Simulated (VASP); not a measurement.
Output of a VASP run:

OUTCAR:
```
 ion  position               nearest neighbor table
   1  0.000  0.000  0.000-   2 2.68   2 2.68   2 2.68   2 2.68
   2  0.250  0.250  0.250-   1 2.68   1 2.68   1 2.68   1 2.68
  LATTYP: Found a face centered cubic cell.
 ALAT       =     6.1830661214
 Subroutine PRICEL returns:
 Original cell was already a primitive cell.
 Subroutine GETGRP returns: Found 24 space group operations
The static configuration has the point symmetry T_d .
The dynamic configuration has the point symmetry T_d .
 Subroutine INISYM returns: Found 24 space group operations
 Subroutine IBZKPT returns following result:
 Found     47 irreducible k-points:

 Following reciprocal coordinates:
            Coordinates               Weight
  0.000000  0.000000  0.000000      1.000000
  0.100000  0.000000  0.000000      8.000000
  0.200000  0.000000  0.000000      8.000000
  0.300000  0.000000  0.000000      8.000000
  0.400000  0.000000  0.000000      8.000000
  0.500000  0.000000  0.000000      4.000000
  0.100000  0.100000  0.000000      6.000000
  0.200000  0.100000  0.000000     24.000000
  0.300000  0.100000  0.000000     24.000000
  0.400000  0.100000  0.000000     24.000000
  0.500000  0.100000  0.000000     24.000000
 -0.400000  0.100000  0.000000     24.000000
 -0.300000  0.100000  0.000000     24.000000
 -0.200000  0.100000  0.000000     24.000000
 -0.100000  0.100000  0.000000     12.000000
  0.200000  0.200000  0.000000      6.000000
  0.300000  0.200000  0.000000     24.000000
  0.400000  0.200000  0.000000     24.000000
  0.500000  0.200000  0.000000     24.000000
 -0.400000  0.200000  0.000000     24.000000
 -0.300000  0.200000  0.000000     24.000000
 -0.200000  0.200000  0.000000     12.000000
  0.300000  0.300000  0.000000      6.000000
  0.400000  0.300000  0.000000     24.000000
  0.500000  0.300000  0.000000     24.000000
 -0.400000  0.300000  0.000000     24.000000
 -0.300000  0.300000  0.000000     12.000000
  0.400000  0.400000  0.000000      6.000000
  0.500000  0.400000  0.000000     24.000000
 -0.400000  0.400000  0.000000     12.000000
  0.500000  0.500000  0.000000      3.000000
  0.300000  0.200000  0.100000     24.000000
  0.400000  0.200000  0.100000     48.000000
  0.500000  0.200000  0.100000     48.000000
 -0.400000  0.200000  0.100000     24.000000
  0.400000  0.300000  0.100000     24.000000
  0.500000  0.300000  0.100000     48.000000
 -0.400000  0.300000  0.100000     48.000000
 -0.300000  0.300000  0.100000     48.000000
 -0.200000  0.300000  0.100000     24.000000
   k-points           NKPTS =     47   k-points in BZ     NKDIM =     47   number of bands    NBANDS=     13
   number of dos      NEDOS =    301   number of ions     NIONS =      2
   total plane-waves  NPLWV =  46656
   dimension x,y,z NGX =    36 NGY =   36 NGZ =   36
   dimension x,y,z NGXF=    72 NGYF=   72 NGZF=   72
   ions per type =               1   1
   PREC   = accura    normal or accurate (medium, high low for compatibility)
   ISTART =      0    job   : 0-new  1-cont  2-samecut
   ICHARG =      2    charge: 1-file 2-atom 10-const
   ISPIN  =      1    spin polarized calculation?
   LNONCOLLINEAR =      F non collinear calculations
   LSORBIT =      F    spin-orbit coupling
   INIWAV =      1    electr: 0-lowe 1-rand  2-diag
   ENCUT  =  520.0 eV  38.22 Ry    6.18 a.u.   8.13  8.13  8.13*2*pi/ulx,y,z
   NELM   =    100;   NELMIN=  2; NELMDL= -5     # of ELM steps
   EDIFF  = 0.1E-06   stopping-criterion for ELM
   LREAL  =      F    real-space projection
   NLSPLINE    = F    spline interpolate recip. space projectors
   LMAXMIX     =    6 max onsite mixed and CHGCAR
   VOSKOWN=      0    Vosko Wilk Nusair interpolation
   EDIFFG = 0.1E-05   stopping-criterion for IOM
   NSW    =      0    number of steps for IOM
   NBLOCK =      1;   KBLOCK =      1    inner block; outer block
   IBRION =     -1    ionic relax: 0-MD 1-quasi-New 2-CG
...
```

OSZICAR:
```
       N       E                     dE             d eps       ncg     rms          rms(c)
DAV:   1     0.113364191251E+03    0.11336E+03   -0.85013E+03  1246   0.122E+03
DAV:   2     0.597118323166E+00   -0.11277E+03   -0.10731E+03  1347   0.280E+02
DAV:   3    -0.435140048921E+01   -0.49485E+01   -0.49289E+01  1462   0.594E+01
DAV:   4    -0.437912654890E+01   -0.27726E-01   -0.27721E-01  1297   0.461E+00
DAV:   5    -0.437929187587E+01   -0.16533E-03   -0.16532E-03  1462   0.332E-01    0.747E+00
DAV:   6    -0.408364966266E+01    0.29564E+00   -0.62307E-01  1749   0.120E+01    0.582E+00
DAV:   7    -0.407448305095E+01    0.91666E-02   -0.12834E-01  1337   0.296E+00    0.263E+00
DAV:   8    -0.407375201972E+01    0.73103E-03   -0.15747E-02  1247   0.181E+00    0.214E-01
DAV:   9    -0.407358149919E+01    0.17052E-03   -0.22095E-03  1427   0.744E-01    0.843E-02
DAV:  10    -0.407358196015E+01   -0.46096E-06   -0.20468E-04  1277   0.212E-01    0.327E-02
DAV:  11    -0.407359851455E+01   -0.16554E-04   -0.53369E-05  1262   0.846E-02    0.136E-02
DAV:  12    -0.407359639019E+01    0.21244E-05   -0.12407E-05  1382   0.545E-02    0.520E-03
DAV:  13    -0.407359668980E+01   -0.29961E-06   -0.16497E-06  1252   0.851E-03    0.290E-03
DAV:  14    -0.407359660330E+01    0.86494E-07   -0.15532E-07  1081   0.458E-03
   1 F= -.47323097E+01 E0= -.47323757E+01  d E =0.198109E-03
```

**OUTCAR**
```
------------------------ aborting loop because EDIFF is reached ----------------------------------------
  Edisp (eV):   -0.65871
  FORCE on cell =-STRESS in cart. coord.  units (eV):
  Direction    XX          YY          ZZ          XY          YZ          ZX
  --------------------------------------------------------------------------------------
  Total      -0.00451    -0.00451    -0.00451     0.00000     0.00000     0.00000
  in kB      -0.12225    -0.12225    -0.12225     0.00000     0.00000     0.00000
  external pressure =       -0.12 kB  Pullay stress =        0.00 kB
  volume of cell :       59.10
      direct lattice vectors                 reciprocal lattice vectors
     0.000000000  3.091533061  3.091533061    -0.161732057  0.161732057  0.161732057
     3.091533061  0.000000000  3.091533061     0.161732057 -0.161732057  0.161732057
     3.091533061  3.091533061  0.000000000     0.161732057  0.161732057 -0.161732057
  FREE ENERGIE OF THE ION-ELECTRON SYSTEM (eV)
  ---------------------------------------------------
  free  energy   TOTEN  =        -4.7323096715 eV

  energy  without entropy=       -4.7325077807  energy(sigma->0) =       -4.73237571
```
(Selected blocks of OUTCAR.)

### POSCAR
```
HgSe
1
    0.0000000000     3.0915330607     3.0915330607
    3.0915330607     0.0000000000     3.0915330607
    3.0915330607     3.0915330607     0.0000000000
Hg Se
1 1
Direct
  0.0000000000   0.0000000000   0.0000000000
  0.2500000000   0.2500000000   0.2500000000
```

Q: Write an INCAR and KPOINTS that could have produced this output.

A: Several could match; the one computed here: the input of the run itself, PBE GGA with D4 dispersion, plane waves, VASP's PBE PAW potentials (set 64).

KPOINTS:
```
Automatic mesh
0
Gamma
10 10 10
0 0 0
```

INCAR:
```
# general
SYSTEM =HgSe
PREC   =Accurate
ENCUT  =520
LREAL  =.False.
LASPH  =.True.

# electronic loop
EDIFF  =1E-7
NELM   =100
ALGO   =Normal
LMAXMIX=6

# smearing
ISMEAR =1
SIGMA  =0.1

# functional
GGA    =PE
IVDW   =13

# ions
ISIF   =2

# output
LWAVE  =.False.
LCHARG =.False.
```

POTCAR, in this order: Hg Se (PBE.64 set). Program: vasp_std.

The compound is HgSe in the zinc blende structure. It was relaxed first, which changed the volume by +5 %.
